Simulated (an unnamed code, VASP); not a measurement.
# Cross-check of Te2W between VASP and the unnamed code, part 2 of 2

Aim: how closely do two programs agree when they are given the same cell, functional and k mesh? The cell is taken from a series of runs on this material, whose earlier steps may have relaxed, scaled, displaced or heated it; both programs get it as it stands.

VASP 6.6.1 and the unnamed code.

So far: Set-up; VASP: zone-centre phonons, LDA.

### Step 3. The unnamed code: zone-centre phonons, LDA

Level of this step: the unnamed code beside VASP: Kohn-Sham DFT, plane waves, LDA (unnamed code).

The unnamed code runs on its PAW soft_1 files.

The same cell, functional (in two slightly different forms), mesh and smearing now go to the unnamed code, which takes its cutoff from its data sets.

Input file input.yaml:

```yaml
crystal:
  lattice:
    - [3.5509612906, 0.0, 0.0]
    - [-1.7754806453, 3.0752226855, 0.0]
    - [0.0, 0.0, 30.424]
  atoms:
    - { symbol: W, position: [0.0, 0.0, 0.328687878] }
    - { symbol: Te, position: [0.3333333333, 0.6666666667, 0.3873940862] }
    - { symbol: Te, position: [0.6666666667, 0.3333333333, 0.2699816698] }
  periodic: [true, true, false]
kpoints:
  mp_grid: { grid: [15, 15, 1] }
hamiltonian:
  xc: lda
  pseudopotentials: { kind: paw, paw: { folder: soft_1 }, xc_functional: pbe }
scf:
  occupations: { method: methfessel_paxton, width: 0.2 }
output:
  eigenvalues: true
phonons:
  method: dfpt
```

Launch:

```sh
$ dft run input.yaml --threads 4 --pin off --max-ram 16384MiB --backend cpu --events-out ev --progress --plain --runs-dir out
```

Numbers of over 12 decimals in the logs are rounded to 6 here.

The program printed:

```text
Warning: crystal.symmetry: narrowed to the stabiliser of the run's FFT grids — unitary ops 12 → 6. A phonons.method: dfpt run fills in the rows of the dynamical matrix that it does not solve by its symmetry operations, which is exact only for operations that map its FFT grids onto themselves: filled in by any other, the frequencies could depend on the order in which like atoms are typed, or, by more than the grids' own error, on where the crystal sits among the grids' points. Excluded: 6 operations. The run can therefore solve more perturbations, solve them on more k-points, or both, and cost more. [rest of the remark cut]
Engine: dft, aarch64-unknown-linux-gnu
Pseudopotentials: kind: paw
Pseudopotential: W, paw, valence charge 14, recommended cutoff 420 eV (normal), soft_1/W.paw
Pseudopotential: Te, paw, valence charge 16, recommended cutoff 420 eV (normal), soft_1/Te.paw
Functional definition: SPW92
  exchange = slater_x
  correlation = pw_c
Crystal: 3 atoms, lattice volume = 332.230 Å³
Basis set: ecut = 420 eV, 6407 PW (Γ), exchange–correlation on 48×48×432 points (8 copies of the dense FFT grid, shifted against one another)
Bands: 28, of which v1, the nominal top of the filled ones, is band 23 counted from 1 (22 counted from 0)
Symmetry: 12 space group operations
k-points: 64 of 225 (irreducible under 2 space group operations, time reversal used)
Non-local potential: W, projectors of the file, l = 0: 3, l = 1: 2, l = 2: 2, l = 3: 1
Non-local potential: Te, projectors of the file, l = 0: 2, l = 1: 2, l = 2: 2, l = 3: 1
PAW form: soft (Blöchl's): semilocal exchange-correlation on the pseudo side does not see the compensation charge
PAW frozen core: W, regenerated for the run's functional, and the local potential with it (the file was generated under x = pbe(κ = 0.804, μ = 0.219515), c = pbe(β = 0.066725))
PAW frozen core: Te, regenerated for the run's functional, and the local potential with it (the file was generated under x = pbe(κ = 0.804, μ = 0.219515), c = pbe(β = 0.066725))
PAW one-centre angular grid: W, 590 points (default); XC on 64 Gauss nodes
PAW one-centre angular grid: Te, 590 points (default); XC on 64 Gauss nodes
Initial density: superposition of atomic densities (neutral atoms: chi_scale 0, normalization atom)
Initial wavefunctions: pseudopotential atomic-orbital guess
Functional: x = slater, c = lda
SCF iter   1: F=—  HF=-23785.219774 eV  |F-HF|=—  |Δ(HF+E_count)|=         —  Δρ=1.40e-2  dr2=2.68e0  ethr=3.10e-3  ⟨swp⟩=14.8  Hψ=13751  notcnv=0
preconditioner: auto → LDOS  [insulator: Δε(μ)=0.248 eV  Ē_g=7.622 eV  σ=0.200 eV  W_gap=0.83  n_scr=18 (ndim 8)  ℏωp=8.6 eV  f_vac=0.741  D(μ)=0.30/eV (n_scr^D=2)  ε∞_Penn≈2.3  β→1.0]
SCF iter   2: F=—  HF=-23787.588739 eV  |F-HF|=—  |Δ(HF+E_count)|=    2.37e0  S|Δr|=    0.00e0  Δρ=3.24e-2  dr2=2.34e1  ethr=3.10e-3  ⟨swp⟩=5.3  Hψ=5277  notcnv=0  recentre
SCF iter   3: F=—  HF=-23784.807023 eV  |F-HF|=—  |Δ(HF+E_count)|=    2.78e0  S|Δr|=    0.00e0  Δρ=6.09e-3  dr2=3.65e-1  ethr=3.10e-3  ⟨swp⟩=5.3  Hψ=5345  notcnv=0  defer=11
SCF iter   4: F=—  HF=-23784.727254 eV  |F-HF|=—  |Δ(HF+E_count)|=   7.98e-2  S|Δr|=    0.00e0  Δρ=8.06e-4  dr2=4.96e-3  ethr=7.93e-4  ⟨swp⟩=2.9  Hψ=3337  notcnv=0  defer=8
SCF iter   5: F=—  HF=-23784.724842 eV  |F-HF|=—  |Δ(HF+E_count)|=   2.41e-3  S|Δr|=    0.00e0  Δρ=3.29e-4  dr2=4.77e-4  ethr=1.08e-5  ⟨swp⟩=4.3  Hψ=4473  notcnv=0  defer=8
SCF iter   6: F=—  HF=-23784.724783 eV  |F-HF|=—  |Δ(HF+E_count)|=   5.90e-5  S|Δr|=    0.00e0  Δρ=8.56e-5  dr2=3.16e-5  ethr=1.04e-6  ⟨swp⟩=4.0  Hψ=4160  notcnv=0  defer=8
SCF iter   7: F=—  HF=-23784.724801 eV  |F-HF|=—  |Δ(HF+E_count)|=   1.81e-5  S|Δr|=    0.00e0  Δρ=2.26e-5  dr2=1.38e-6  ethr=6.86e-8  ⟨swp⟩=3.7  Hψ=3927  notcnv=0  defer=8
SCF iter   8: F=—  HF=-23784.724889 eV  |F-HF|=—  |Δ(HF+E_count)|=   8.75e-5  S|Δr|=    0.00e0  Δρ=3.55e-6  dr2=2.62e-8  ethr=3.01e-9  ⟨swp⟩=3.9  Hψ=4130  notcnv=0  defer=8
SCF iter   9: F=—  HF=-23784.724889 eV  |F-HF|=—  |Δ(HF+E_count)|=   5.64e-8  S|Δr|=    0.00e0  Δρ=5.89e-7  dr2=1.58e-9  ethr=5.69e-11  ⟨swp⟩=3.8  Hψ=4473  notcnv=0  defer=8
SCF iter  10: F=—  HF=-23784.724889 eV  |F-HF|=—  |Δ(HF+E_count)|=   1.50e-9  S|Δr|=    0.00e0  Δρ=1.30e-7  dr2=8.42e-11  ethr=3.43e-12  ⟨swp⟩=3.8  Hψ=4417  notcnv=0  defer=8
SCF iter  11: F=-23784.724889 eV  HF=-23784.724889 eV  |F-HF|=1.96e-10  |Δ(HF+E_count)|=   2.91e-9  S|Δr|=    0.00e0  Δρ=3.42e-8  dr2=6.47e-12  ethr=1.00e-12  ⟨swp⟩=17.7  Hψ=14855  notcnv=0
SCF 1 converged in 11 iterations: F = -23784.724889 eV  dr2 = 6.47e-12
  greatest PAW one-centre occupation: 0.999 electrons in one spin orbital (limit 2), on the W atom at site 0 (counted from 0), in its partial waves of l = 0
DFPT response loops at Γ: preconditioner auto → none (partly filled bands, converged f_vac=0.746); β = 0.50; Broyden in place of MSR1
SCF converged after 11 iterations
Stability not checked: this state was not tested for a lower state beside it, because cold or Methfessel-Paxton smearing, or corrected tetrahedra, fill the levels in a way that the test cannot read (fill_not_monotonic; see scf.lower_state_search)
Free energy (F): -23784.724889 eV
Harris-Foulkes:  -23784.724889 eV  (|F-HF|=1.96e-10)
Internal energy: -23784.727198 eV  (E = F + TS)
E sigma→0 (E₀):  -23784.725466 eV
Entropy (-TS):   0.002309 eV (0.770 meV/atom)
Fermi energy:    -4.224961 eV
--- Per-component energies (eV) ---
  E_band       = -1418.353484
  E_kinetic    = 770.863955
  E_local      = -105274.639480  (includes V_loc(G=0)·N_el)
  E_nonlocal   = 125.094292
  E_hartree    = 52181.796860
  E_xc         = -509.424100
  E_vxc        = -436.207296  (∫ρ·V_xc dr)
  E_paw        = -17363.916454  (= ΣΔE_a)
  E_vpaw       = -967.058634  (= ΣTr[D̂ρ^β])
  E_aug_tail   = 0.000285  (compensation charges beyond the density's cutoff)
  E_ewald      = 46283.856911
  E_core_change = 1.640534  (= ΣΔE_core)
  E_smearing   = 0.002309  (= −TS)
  E_closure    = -0.000000  (closes the sum)
  Σ components = -23784.724889   (vs F -23784.724889, Δ=0.00e0)
--- Band table (eV; the first three rows and the last of 64) ---
  k-point 0: bands = [... 19 lower, -7.0711, -5.4433, -5.1409, -5.1409, -3.3985, -3.3985, -0.8834, -0.6069, ... 1 higher]
  k-point 1: bands = [... 19 lower, -6.7541, -5.5206, -5.2890, -5.2692, -3.5841, -3.3110, -1.0799 (-1.0799°), -0.7536, ... 1 higher]
  k-point 2: bands = [... 19 lower, -6.5791, -6.0654, -5.5344, -5.3967, -3.8027, -3.1741, -1.8359, -0.9193, ... 1 higher]
  k-point 63: bands = [... 19 lower, -8.0800, -7.8755, -6.9463, -4.5664, -4.1125, -3.1895, -2.7338, -0.8644, ... 1 higher]
  ° read free of the cell's end (the report's vacuum.weakly_bound_levels)
--- Phonons (Γ-DFPT): 6 representative perturbations + reference, on 64 of 225 k-points (Σ response iterations 26) ---
  ASR residual: 1.003e-4 → 0.000e0 eV/Å²; symmetrization residual: 4.939e-5 eV/Å²
  The last average, over the group as it would stand without the narrowing to the FFT grids, took up to 3.165e-6 eV/Å² of the zone centre's force constants
  ASR residual per site (eV/Å²): 4.58e-5 1.00e-4 9.96e-5
  Γ frequencies (cm⁻¹): 0.00 0.00 0.00 119.37 119.37 143.90 143.90 162.52 218.54
  non-analytic LO–TO correction: not included (Born effective charges unavailable; polar crystals: no LO–TO splitting at Γ)
```

It took 1.7 min on 4 threads of Arm Neoverse V2, shared host; peak memory 1.9 GiB.

### Step 4. Side by side

Known differences besides the potentials themselves: the unnamed code cuts the interaction across the vacuum, VASP repeats the sheet without a dipole correction; the data sets hold 46 valence electrons in the unnamed code (on its PAW soft_1 files) and 18 in VASP; the cutoff is 420 eV in the unnamed code and 600 eV in VASP; VASP's log shows a relativistic correction to its local exchange, the unnamed code's none. Total energies have different zeros and are not compared.

The two programs side by side:

| quantity | unnamed code | VASP | difference |
| --- | --- | --- | --- |
| optical mode 1 to 2 (cm⁻¹) | 119.4 | 119.3 | +0.09 % |
| optical mode 3 to 4 (cm⁻¹) | 143.9 | 142.7 | +0.83 % |
| optical mode 5 (cm⁻¹) | 162.5 | 163.7 | -0.72 % |
| optical mode 6 (cm⁻¹) | 218.5 | 218.0 | +0.23 % |

Modes are paired by rising frequency, not by their patterns, so a pair may set unlike modes beside each other; they are those without the splitting of longitudinal modes. Where the cell holds vacuum, a pressure given here is an average over it and none of the material.

### Step 5. Outcome

| Property | Result |
| --- | --- |
| r.m.s. difference of the optical zone-centre modes, each program's sorted by frequency (zone-centre phonons, LDA) | 0.86 cm⁻¹ |
| difference in optical mode 3 to 4 (zone-centre phonons, LDA) | +0.8 % |

What this shows: The r.m.s. difference of the optical zone-centre modes, each program's sorted by frequency is 0.86 cm⁻¹ (zone-centre phonons, LDA). The data sets hold unlike numbers of valence electrons (46 in the unnamed code and 18 in VASP), so part of the differences may come from the potentials. Among the rows given in per cent, the largest difference of the zone-centre phonons, LDA pair is in optical mode 3 to 4, +0.8 %. How closely two codes agree says nothing of how well the functional describes the real material.

[Lines on the potential files, build, host, timing and source positions are cut from VASP's logs without a mark.]

[Logs are printed without paths, hosts, clocks, repeated set-up lines and the standing remarks that a program may print on its own settings, such as how far it seeks lower states.]

[Hosts, paths, dates, database ids (printed as entryN), source tags and the programs' standing remarks are cut or masked in the printed files.]

[VASP runs that did not converge can be left out without a line of their own.]
